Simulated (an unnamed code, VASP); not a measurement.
# Zn9Ge20O49 (glassy 69GeO2-31ZnO (mol %)) in two plane-wave programs, part 2 of 2

Wanted: the spread between two codes on one cell, functional and k mesh. The cell is taken from a series of runs on this material, whose earlier steps may have relaxed, scaled, displaced or heated it; both programs get it as it stands.

VASP 6.6.1 and the unnamed code.

So far: Starting point; the unnamed code: single point, PBE.

## 3. VASP: single point, PBE

Level of this step: PBE, spin-polarised from a ferromagnetic start; plane waves and PAW (Ge_d, Zn, O) (VASP).

The same cell, functional, mesh and smearing now go to VASP, with its own data sets.

Lines of VASP's logs that name or quote its potential files are left out.

INCAR

```
SYSTEM = Zn9Ge20O49
PREC = Accurate
ENCUT = 600
EDIFF = 1E-06
NELM = 200
ISMEAR = -1
SIGMA = 0.01
LREAL = Auto
ALGO = Normal
GGA = PE
NELECT = 681
NBANDS = 400
ISPIN = 2
MAGMOM = -0 -0 0 -0 -0 0 -0 -0 0 -0 0 0 -0 -0 -0 -0 -0 -0 -0 0 0 0 0.01 0.02 0 0 0 0 0 -0 0 -0 0 -0 0.35 0.01 0 0 -0 0.01 0.04 0 0.01 0 0 -0 0 -0 0 0 -0 0 0 0 0 0 0.34 0 0 0 -0 0 -0 -0 0 0 -0 -0 0 0 0 -0 0 0 0 0 0 0.04
LORBIT = 11
LWAVE = .FALSE.
LCHARG = .FALSE.
ISIF = 2
LASPH = .TRUE.
GGA_COMPAT = .FALSE.
NCORE = 2
```

POSCAR

```
Zn9Ge20O49
1.0
   10.4682700000      0.0000000000      0.0000000000
    0.0000000000     10.4682700000      0.0000000000
    0.0000000000      0.0000000000     10.4682700000
Ge Zn O
20 9 49
Direct
    0.4216800000      0.0638300000      0.3169600000
    0.7789800000      0.3808600000      0.6411600000
    0.5228700000      0.3353000000      0.8252900000
    0.6236800000      0.0120400000      0.5313500000
    0.1884900000      0.0342500000      0.5261200000
    0.1104100000      0.9633600000      0.1994000000
    0.6819600000      0.9953000000      0.1552200000
    0.2405100000      0.3704400000      0.9018000000
    0.0258000000      0.7072800000      0.3229700000
    0.0774000000      0.3254800000      0.6048600000
    0.3659400000      0.3458700000      0.1947700000
    0.7440300000      0.2821400000      0.0510300000
    0.7390000000      0.6708300000      0.7162500000
    0.2920700000      0.5680800000      0.3817600000
    0.6179900000      0.7334900000      0.9947500000
    0.4131000000      0.0425500000      0.7622800000
    0.0070200000      0.1586800000      0.9653200000
    0.3455000000      0.8635600000      0.0198100000
    0.1232200000      0.6634300000      0.8941600000
    0.5890500000      0.7045300000      0.4384300000
    0.6329300000      0.5170800000      0.2052600000
    0.6445900000      0.2838100000      0.3588600000
    0.2733000000      0.5370000000      0.6798100000
    0.8965700000      0.4347400000      0.3546400000
    0.9023400000      0.9545500000      0.4116300000
    0.9105400000      0.0714500000      0.6787600000
    0.0205200000      0.7757600000      0.6245400000
    0.8815300000      0.8699300000      0.9009500000
    0.8872100000      0.6255700000      0.0877300000
    0.1845900000      0.6978300000      0.3782000000
    0.9595500000      0.5690800000      0.2465300000
    0.1557700000      0.2020100000      0.5254000000
    0.6278000000      0.3671800000      0.9561500000
    0.2699900000      0.4792600000      0.2404600000
    0.2610600000      0.4641100000      0.5124700000
    0.9173300000      0.2721000000      0.6650000000
    0.5526600000      0.1321600000      0.4223100000
    0.7881200000      0.0412400000      0.5432600000
    0.9354100000      0.7647300000      0.4519300000
    0.6756800000      0.6620000000      0.3055800000
    0.4313600000      0.6404200000      0.4401100000
    0.9363100000      0.0426900000      0.8599900000
    0.3899800000      0.4501600000      0.8125300000
    0.3578700000      0.3378800000      0.0285400000
    0.3307600000      0.9864200000      0.4355800000
    0.2755000000      0.9468800000      0.1547300000
    0.3284800000      0.1956500000      0.2646800000
    0.8984800000      0.2896300000      0.9806200000
    0.2719200000      0.0083200000      0.6822800000
    0.0181200000      0.0721300000      0.1096100000
    0.4300400000      0.9558200000      0.9080000000
    0.9629800000      0.7012200000      0.9403800000
    0.7062200000      0.6020700000      0.0546100000
    0.7863500000      0.0122400000      0.2782600000
    0.5174000000      0.3848000000      0.2596800000
    0.6496800000      0.6344500000      0.5796900000
    0.0322900000      0.4440100000      0.4913100000
    0.7194700000      0.8705000000      0.0326700000
    0.8505400000      0.7976600000      0.7222400000
    0.5787800000      0.8727000000      0.4495900000
    0.4618900000      0.7431200000      0.0609000000
    0.0457900000      0.9625700000      0.5955900000
    0.1659700000      0.5153200000      0.9634000000
    0.1567600000      0.3917800000      0.7388400000
    0.8229400000      0.5199000000      0.7283300000
    0.4156200000      0.2054000000      0.8109200000
    0.1462600000      0.6725200000      0.7249000000
    0.5638100000      0.0142900000      0.6882700000
    0.0855100000      0.0071600000      0.3604000000
    0.6280900000      0.3192500000      0.6895300000
    0.6153600000      0.7099900000      0.8277000000
    0.2054400000      0.7973500000      0.9564800000
    0.7632200000      0.3529300000      0.2075600000
    0.1577300000      0.2186600000      0.9255000000
    0.5146300000      0.9835100000      0.1974200000
    0.0240000000      0.8139000000      0.1889300000
    0.6810500000      0.1271200000      0.0479100000
    0.7630400000      0.3796800000      0.4706500000
```

KPOINTS

```
Automatic mesh
0
Gamma
1 1 1
0 0 0
```

Potentials, in the order of the species: Ge_d, Zn and O (PBE family, release 64).

Run with:

```console
$ mpirun -np 8 vasp_gam
```

Numbers of over 12 decimals in the logs are rounded to 6 here.

The program printed:

```text
[banner, memory and clock lines left out]
running    8 mpi-ranks, on    1 nodes
[...]
LDA part: xc-table for (Slater+PW92), standard interpolation
 POSCAR, INCAR and KPOINTS ok, starting setup
[...]
entering main loop
       N       E                     dE             d eps       ncg     rms          rms(c)
DAV:   1     0.219832680256E+05    0.21983E+05   -0.25620E+05  1992   0.469E+03
DAV:   2     0.544802051900E+04   -0.16535E+05   -0.15413E+05  1600   0.136E+03
DAV:   3     0.385319157929E+03   -0.50627E+04   -0.47423E+04  1696   0.427E+02
DAV:   4    -0.474225941983E+03   -0.85955E+03   -0.83751E+03  1792   0.194E+02
DAV:   5    -0.535476069198E+03   -0.61250E+02   -0.60366E+02  1936   0.534E+01BRMIX: very serious problems
 the old and the new charge density differ
 old charge density:   682.00000 new  681.00001
    0.567E+01
DAV:   6    -0.453761660673E+03    0.81714E+02   -0.28798E+02  2704   0.115E+02    0.254E+01
DAV:   7    -0.459579369001E+03   -0.58177E+01   -0.94252E+01  2024   0.239E+01    0.181E+01
DAV:   8    -0.458882471165E+03    0.69690E+00   -0.10575E+01  2176   0.151E+01    0.898E+00
DAV:   9    -0.458971341982E+03   -0.88871E-01   -0.34343E+00  2504   0.988E+00    0.399E+00
[...]
DAV:  19    -0.458837702468E+03   -0.17472E-05   -0.37751E-05  1992   0.539E-02    0.111E-02
DAV:  20    -0.458837704406E+03   -0.19380E-05   -0.34530E-05  1976   0.224E-02    0.750E-03
DAV:  21    -0.458837704896E+03   -0.49050E-06   -0.95280E-06  1848   0.130E-02
   1 F= -.45883770E+03 E0= -.45883770E+03  d E =-.205543E-05  mag=     1.0000
```

Hardware: 8 MPI ranks of Intel Xeon Platinum 8488C (Sapphire Rapids), shared host.

Parts of OUTCAR (step 3):

```text
  FREE ENERGIE OF THE ION-ELECTRON SYSTEM (eV)
  ---------------------------------------------------
  free  energy   TOTEN  =      -458.8377048963 eV

  energy  without entropy=     -458.8377028409  energy(sigma->0) =     -458.83770387

 magnetization (x)
# of ion       s       p       d       tot
------------------------------------------
    1       -0.000  -0.000   0.000   0.000
    2       -0.000  -0.001  -0.000  -0.001
    3       -0.000   0.000   0.000   0.000
    4       -0.000  -0.000   0.000  -0.000
    5       -0.000  -0.000  -0.000  -0.001
    6       -0.000   0.000   0.000   0.000
    7       -0.000  -0.000   0.000  -0.000
    8       -0.000  -0.000  -0.000  -0.001
    9       -0.000  -0.000   0.000   0.000
   10       -0.003  -0.006   0.000  -0.009
   11       -0.000   0.000   0.000   0.000
   12       -0.000  -0.000   0.000   0.000
   13       -0.000  -0.000   0.000  -0.000
[...]
--------------------------------------------------
tot          0.003   0.803   0.045   0.851

[... 1 further part left out ...]
```

The cell is charged against a uniform background.

The run ends at a pressure of -2.60 GPa, with forces up to 0.12 eV/Å.

## 4. Side by side

Known differences besides the potentials themselves: VASP starts from the moments at which the unnamed code ended; the cutoff is 420 eV in the unnamed code and 600 eV in VASP (PREC = Accurate, projectors in real space); site moments are counted in spheres of each program's own size. Total energies have different zeros and are not compared.

Compared:

```
          quantity  unnamed  VASP  difference
 total moment (μB)    1.00  1.00        0.00
moment on O35 (μB)    0.35  0.35       -0.01
moment on O57 (μB)    0.34  0.35        0.00
```

Forces on 7 of the 78 atoms, those with the largest forces and the largest differences (eV/Å; atoms numbered as in POSCAR):

```
atom         unnamed x, y, z            VASP x, y, z
 O35  -0.013, -0.001, -0.007  -0.017, -0.019, -0.088
 O38   -0.002, 0.003, -0.005   -0.103, 0.001, -0.023
 O40   -0.011, -0.002, 0.008    -0.015, 0.067, 0.074
 O42     0.014, 0.001, 0.001     0.049, 0.064, 0.068
 O52    -0.004, 0.000, 0.002   0.072, -0.013, -0.052
 O53    -0.001, 0.005, 0.004   -0.054, 0.048, -0.057
 O55   -0.005, -0.002, 0.003  -0.110, -0.035, -0.024
```

The forces differ by 28 meV/Å r.m.s., which is 88.8 % of the r.m.s. force of 0.032 eV/Å (both taken over all components). The cell carries a charge of +1 e against a uniform background, so its pressure also hangs on how the neutralising background is counted, and in a defect's cell a gap may be the spacing between its levels.

## 5. Outcome

* r.m.s. force difference (single point, PBE): 28 meV/Å

**Reading.** The r.m.s. force difference is 28 meV/Å (single point, PBE), beyond the 12 meV/Å picked in this series as the mark of a large difference. What causes the difference of the single point, PBE pair stays open here. How closely two codes agree says nothing of how well the functional describes the real material.

[Lines on the potential files, build, host, timing and source positions are cut from VASP's logs without a mark.]

[Logs are printed without paths, hosts, clocks, repeated set-up lines and the standing remarks that a program may print on its own settings, such as how far it seeks lower states.]

[Hosts, paths, dates, database ids (printed as entryN), source tags and the programs' standing remarks are cut or masked in the printed files.]

[VASP runs that did not converge can be left out without a line of their own.]
